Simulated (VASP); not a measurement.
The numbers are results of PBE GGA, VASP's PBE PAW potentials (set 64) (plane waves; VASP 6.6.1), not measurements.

VASP input:

POSCAR:
```
W
1.6082280
 -0.9987775365   1.0000000000   0.9865572543
  0.9987775365  -1.0000000000   0.9865572543
  0.9987775365   1.0000000000  -0.9865572543
W
1
direct
  0.0000000000   0.0000000000   0.0000000000
```

**KPOINTS**
```
Automatic mesh
0
Gamma
14 14 14
0 0 0
```

**INCAR**
```
LASPH  =  .TRUE.   ! aspherical one-centre terms
SYSTEM  =  W
SIGMA  =  0.1   ! width (eV)
NELM  =  100
LMAXMIX  =  6
LCHARG  =  .FALSE.
ENCUT  =  400   ! plane-wave cut-off (eV)
LWAVE  =  .FALSE.
PREC  =  Accurate
GGA  =  PE
EDIFF  =  1E-6
ISMEAR  =  1   ! Methfessel-Paxton
ISIF  =  2   ! forces and stress, cell fixed
ALGO  =  Fast   ! Davidson, then RMM-DIIS
LREAL  =  .FALSE.
```

POTCAR, in this order: W_sv (PBE.64 set). Program: vasp_std.

Output of the run:

File OSZICAR:
```
       N       E                     dE             d eps       ncg     rms          rms(c)
DAV:   1     0.651030208362E+02    0.65103E+02   -0.68579E+03  9504   0.121E+03
DAV:   2    -0.122297834553E+02   -0.77333E+02   -0.74527E+02 10087   0.294E+02
DAV:   3    -0.135860972700E+02   -0.13563E+01   -0.13409E+01 10766   0.394E+01
DAV:   4    -0.135932228100E+02   -0.71255E-02   -0.71216E-02 10225   0.308E+00
DAV:   5    -0.135932799726E+02   -0.57163E-04   -0.57162E-04 10579   0.279E-01    0.196E+01
RMM:   6    -0.130790141424E+02    0.51427E+00   -0.58765E-01  9917   0.808E+00    0.791E+00
RMM:   7    -0.129457402931E+02    0.13327E+00   -0.45526E-01 10352   0.683E+00    0.943E-01
RMM:   8    -0.129429992459E+02    0.27410E-02   -0.16915E-02 11546   0.143E+00    0.161E-01
RMM:   9    -0.129430985850E+02   -0.99339E-04   -0.29741E-03 11440   0.648E-01    0.675E-02
RMM:  10    -0.129431286577E+02   -0.30073E-04   -0.34689E-04 12298   0.254E-01    0.232E-02
RMM:  11    -0.129431279470E+02    0.71072E-06   -0.95858E-05 11710   0.132E-01    0.332E-03
RMM:  12    -0.129431307352E+02   -0.27882E-05   -0.24848E-05 10863   0.655E-02    0.110E-02
RMM:  13    -0.129431308152E+02   -0.80051E-07   -0.50501E-06  9190   0.301E-02
   1 F= -.12943131E+02 E0= -.12943048E+02  d E =-.249304E-03
```

OUTCAR:
```
------------------------ aborting loop because EDIFF is reached ----------------------------------------
  FORCE on cell =-STRESS in cart. coord.  units (eV):
  Direction    XX          YY          ZZ          XY          YZ          ZX
  --------------------------------------------------------------------------------------
  Total       -0.5046592     -0.5337748     -0.1269304      0.0000000      0.0000000      0.0000000
  in kB      -49.3190660    -52.1644615    -12.4045828      0.0000000      0.0000000      0.0000000
  external PRESSURE =     -37.9627034 kB  Pullay stress =       0.0000000 kB
  volume of cell :       16.39
      direct lattice vectors                 reciprocal lattice vectors
    -1.606262000  1.608228000  1.586609000     0.000000000  0.310901191  0.315137504
     1.606262000 -1.608228000  1.586609000     0.311281721  0.000000000  0.315137504
     1.606262000  1.608228000 -1.586609000     0.311281721  0.310901191  0.000000000
 POSITION                                       TOTAL-FORCE (eV/Angst)
 -----------------------------------------------------------------------------------
      0.00000      0.00000      0.00000        -0.000000     -0.000000      0.000000
 -----------------------------------------------------------------------------------
    total drift:                                0.000000     -0.000000     -0.000000
  FREE ENERGIE OF THE ION-ELECTRON SYSTEM (eV)
  ---------------------------------------------------
  free  energy   TOTEN  =       -12.9431308152 eV

  energy  without entropy=      -12.9428815113  energy(sigma->0) =      -12.94304771
```
(Selected blocks of OUTCAR.)

The compound is W in the bcc structure. The cell was not relaxed at this level, and it is strained slightly from cubic to body-centred orthorhombic. The run is one of a series of settings (ALGO = Fast against the base run), some of them coarse on purpose.
